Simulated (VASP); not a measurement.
All values below come from PBEsol GGA, VASP's PBE PAW potentials (set 64) (plane waves; VASP 6.6.1).

Gaps are without spin-orbit coupling.

### Question
Order these relaxed crystals by band gap, smallest first: CdS, F-43m (216); KI, Fm-3m (225); Ge3PbSe4, Pm (6); BN, P6_3mc (186).

### Answer
Ge3PbSe4, Pm (6) (0.48 eV), CdS, F-43m (216) (1.01 eV), KI, Fm-3m (225) (3.86 eV), BN, P6_3mc (186) (4.94 eV)
